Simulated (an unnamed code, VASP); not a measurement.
# SnF2 (1T-SnF2, 1 layer) in two plane-wave programs, part 2 of 2

Aim: how closely do two programs agree when they are given the same cell, functional and k mesh? Of the first pair: The structure shown is the start of the unnamed-code relaxation below; VASP solves that cell, so the two are compared at the walk's first step.

VASP 6.6.1 and the unnamed code.

So far: The starting structure; the unnamed code: relaxation, PBE; VASP: single point, PBE, start cell, pair 1.

**3. VASP: single point, PBE, start cell, pair 1 (continued)**

Level of this step: PBE; plane waves and PAW (F, Sn_d) (VASP).

Numbers of over 12 decimals in the logs are rounded to 6 here.

OUTCAR, selected parts (step 3):

```text
ion  position               nearest neighbor table
   1  0.667  0.333  0.434-   3 1.91   3 1.91   3 1.91
   2  0.333  0.667  0.566-   3 1.91   3 1.91   3 1.91
   3  0.000  0.000  0.500-   1 1.91   2 1.91   2 1.91   1 1.91   2 1.91   1 1.91

  LATTYP: Found a hexagonal cell.
 ALAT       =     2.6586530000
 C/A-ratio  =     6.4976377135

 Subroutine GETGRP returns: Found 12 space group operations
 (whereof 12 operations were pure point group operations)

The static configuration has the point symmetry D_3d.

 Found     19 irreducible k-points:

   k-points           NKPTS =     19   k-points in BZ     NKDIM =     19   number of bands    NBANDS=     20

   dimension x,y,z NGX =    20 NGY =   20 NGZ =  128
   dimension x,y,z NGXF=    40 NGYF=   40 NGZF=  256

   ENCUT  =  520.0 eV  38.22 Ry    6.18 a.u.   4.94  4.94 32.12*2*pi/ulx,y,z

   NELECT =      28.0000    total number of electrons

 k-points in reciprocal lattice and weights: Automatic mesh
   0.00000000  0.00000000  0.00000000       0.007
   0.08333333  0.00000000  0.00000000       0.042
   0.16666667  0.00000000  0.00000000       0.042
   0.25000000 -0.00000000  0.00000000       0.042
   0.33333333  0.00000000  0.00000000       0.042
   0.41666667 -0.00000000  0.00000000       0.042
   0.50000000 -0.00000000  0.00000000       0.021
   0.08333333  0.08333333  0.00000000       0.042
   0.16666667  0.08333333  0.00000000       0.083
[...]
0.33333333  0.25000000  0.00000000       0.083
   0.33333333  0.33333333  0.00000000       0.014

 dipolmoment           0.000000      0.000000     -0.000000 electrons x Angstroem

 average (electrostatic) potential at core
       1 -83.0256       2 -83.0256       3-107.9062

 E-fermi :   3.0626

 k-point     1 :       0.0000    0.0000    0.0000
  band No.  band energies     occupation
    ...
     11      -8.0976      2.00000
     12      -7.0290      2.00000
     13      -7.0290      2.00000
     14      -2.0297      2.00000
     15       2.1503      2.00000
     16       3.6328      0.00002
     17       3.8701      0.00000
     18       4.8156      0.00000
     19       5.8642      0.00000
     20       7.2705      0.00000

 k-point     2 :       0.0833    0.0000    0.0000
  band No.  band energies     occupation
    ...
     11      -8.1404      2.00000
     12      -7.3623      2.00000
     13      -7.0779      2.00000
     14      -1.6809      2.00000
     15       2.5590      1.99992
     16       3.8136      0.00000
     17       4.0952      0.00000
     18       4.9945      0.00000
     19       6.0535      0.00000
     20       7.4310      0.00000

 k-point     3 :       0.1667    0.0000    0.0000
  band No.  band energies     occupation
    ...
     10      -8.4776      2.00000
     11      -8.2905      2.00000
     12      -8.0831      2.00000
     13      -7.1797      2.00000
     14      -0.8577      2.00000
     15       3.5478      0.00012
     16       4.3514      0.00000
     17       4.7947      0.00000
     18       5.5317      0.00000
     19       6.6074      0.00000
    ...

  Total       37.2788930     37.2788918     36.5511202      0.0000081      0.0000000      0.0000000
  in kB      564.8101573    564.8101387    553.7837178      0.0001227      0.0000000      0.0000000
  external PRESSURE =     561.1346712 kB  Pullay stress =       0.0000000 kB

  energy-cutoff  :      520.00
  volume of cell :      105.75
      direct lattice vectors                 reciprocal lattice vectors
     2.658653000  0.000000000  0.000000000     0.376130319  0.217158863  0.000000000
    -1.329326000  2.302461000  0.000000000     0.000000000  0.434317889  0.000000000
     0.000000000  0.000000000 17.274964000     0.000000000  0.000000000  0.057887241

 POSITION                                       TOTAL-FORCE (eV/Angst)
 -----------------------------------------------------------------------------------
      1.32933      0.76749      7.50000         0.000000      0.000000    -16.122460
      0.00000      1.53497      9.77496        -0.000000      0.000000     16.122460
      0.00000      0.00000      8.63748        -0.000000      0.000000      0.000000
 -----------------------------------------------------------------------------------
    total drift:                                0.001763     -0.000000     -0.000000

  FREE ENERGIE OF THE ION-ELECTRON SYSTEM (eV)
  ---------------------------------------------------
  free  energy   TOTEN  =        -1.7075400700 eV

  energy  without entropy=       -1.6999776811  energy(sigma->0) =       -1.70375888

 vacuum level on the upper side and lower side of the slab         4.466         4.466

 total charge
# of ion       s       p       d       tot
------------------------------------------
    1        1.810   4.490   0.000   6.300
    2        1.810   4.490   0.000   6.300
    3        1.213   1.543  10.612  13.368
--------------------------------------------------
tot          4.832  10.524  10.612  25.968

[... 3 further parts left out ...]
```

**4. Side by side**

Known differences besides the potentials themselves: the cutoff is 420 eV in the unnamed code and 520 eV in VASP. Total energies have different zeros and are not compared.

Forces (eV/Å; atoms numbered as in POSCAR):

```csv
atom,"unnamed code x, y, z","VASP x, y, z"
F1,"0.000, 0.000, -15.798","0.000, 0.000, -16.122"
F2,"0.000, 0.000, 15.798","0.000, 0.000, 16.122"
Sn3,"0.000, 0.000, 0.000","0.000, 0.000, 0.000"
```

The forces differ by 153 meV/Å r.m.s., which is 2.0 % of the r.m.s. force of 7.600 eV/Å (both taken over all components). Where the cell holds vacuum, a pressure given here is an average over it and none of the material.

**5. The unnamed code: relaxation, PBE**

This run makes the geometry at which the two programs are then compared.

The structure compared here is the end of the unnamed-code relaxation.

This is the run of step 2 again, met here at its other cell.

**6. VASP: single point, PBE, cell relaxed in part, pair 2**

The same cell, functional, mesh and smearing now go to VASP, with its own data sets.

INCAR

```
SYSTEM = SnF2
PREC = Accurate
ENCUT = 600
EDIFF = 1E-06
NELM = 120
ISMEAR = -1
SIGMA = 0.05
LREAL = .FALSE.
ALGO = Normal
GGA = PE
NBANDS = 20
LORBIT = 11
LWAVE = .FALSE.
LCHARG = .FALSE.
ISIF = 2
LDIPOL = .TRUE.
IDIPOL = 3
DIPOL = 0.5 0.5 0.5
LVHAR = .TRUE.
LASPH = .TRUE.
GGA_COMPAT = .FALSE.
EFERMI = MIDGAP
NELMDL = -8
```

POSCAR

```
SnF2
1.0
    3.9046981548      0.0000000000      0.0000000000
   -1.9523490774      3.3815677962      0.0000000000
    0.0000000000      0.0000000000     17.2749637288
F Sn
2 1
Direct
    0.6666666667      0.3333333333      0.4444940190
    0.3333333333      0.6666666667      0.5555059996
    0.0000000000      0.0000000000      0.4999999813
```

KPOINTS

```
Automatic mesh
0
Gamma
12 12 1
0 0 0
```

The projector-augmented-wave data sets are F and Sn_d (PBE family, release 64).

Launch:

```sh
> mpirun -np 1 vasp_std
```

The log of the run:

```text
[... set-up lines as in an earlier step ...]
 entering main loop
       N       E                     dE             d eps       ncg     rms          rms(c)
DAV:   1     0.283723711929E+03    0.28372E+03   -0.13414E+04   792   0.131E+03
DAV:   2     0.274348944128E+02   -0.25629E+03   -0.24538E+03  1000   0.313E+02
DAV:   3    -0.146234183587E+02   -0.42058E+02   -0.41767E+02   916   0.144E+02
DAV:   4    -0.158108695736E+02   -0.11875E+01   -0.11844E+01   864   0.308E+01
[...]
DAV:  22    -0.137752687078E+02   -0.28710E-05   -0.71035E-08   784   0.127E-03    0.192E-04
DAV:  23    -0.137752704865E+02   -0.17787E-05   -0.52233E-08   692   0.908E-04    0.757E-05
DAV:  24    -0.137752706417E+02   -0.15523E-06   -0.25069E-09   632   0.340E-04
   1 F= -.13775271E+02 E0= -.13775271E+02  d E =-.424227E-11
```

From OUTCAR (step 6):

```text
  Total       -0.0183618     -0.0183618     -0.0927676      0.0000000      0.0000000      0.0000000
  in kB       -0.1289741     -0.1289741     -0.6516046      0.0000000      0.0000000      0.0000000
  external PRESSURE =      -0.3031843 kB  Pullay stress =       0.0000000 kB

 POSITION                                       TOTAL-FORCE (eV/Angst)
 -----------------------------------------------------------------------------------
      1.95235      1.12719      7.67862        -0.000000      0.000000     -0.006763
     -0.00000      2.25438      9.59635         0.000000     -0.000000      0.006763
      0.00000      0.00000      8.63748        -0.000000      0.000000     -0.000000
 -----------------------------------------------------------------------------------
    total drift:                                0.000000      0.000000     -0.000347

  FREE ENERGIE OF THE ION-ELECTRON SYSTEM (eV)
  ---------------------------------------------------
  free  energy   TOTEN  =       -13.7752706417 eV

  energy  without entropy=      -13.7752706417  energy(sigma->0) =      -13.77527064

[... 1 part as in an earlier step ...]

[... 2 further parts left out ...]
[key lines of the parts left out:]
E-fermi :  -2.8748
```

**7. Differences**

What differs besides the data sets and the points named for the pairs above, as far as they apply: the cutoff is 420 eV in the unnamed code and 600 eV in VASP; the unnamed code's pressure holds a Pulay correction, VASP's none. Total energies have different zeros and are not compared.

Both answers:

```csv
quantity,unnamed code,VASP,difference
pressure (GPa),0.01,-0.03,+0.04
gap on the k mesh (eV),2.435,2.433,+0.002
```

The largest component of a force difference here is 7 meV/Å. A gap on the mesh is an upper bound, since the band edges may lie between its points. Where the cell holds vacuum, a pressure given here is an average over it and none of the material.

**8. Results**

```yaml
r_m_s_force_difference_single_point_pbe_start_cell_pair_1: 2.0 % of the r.m.s. force
difference_in_gap_on_the_k_mesh_single_point_pbe_cell_relaxed_in_part_pair_2: 0.0019 eV
```

What this shows: The r.m.s. force difference is 2.0 % of the r.m.s. force (single point, PBE, start cell, pair 1), within the 3 % picked in this series as the mark of a large difference. How closely two codes agree says nothing of how well the functional describes the real material.

[Lines on the potential files, build, host, timing and source positions are cut from VASP's logs without a mark.]

[Logs are printed without paths, hosts, clocks, repeated set-up lines and the standing remarks that a program may print on its own settings, such as how far it seeks lower states.]

[Hosts, paths, dates, database ids (printed as entryN), source tags and the programs' standing remarks are cut or masked in the printed files.]

[VASP runs that did not converge can be left out without a line of their own.]
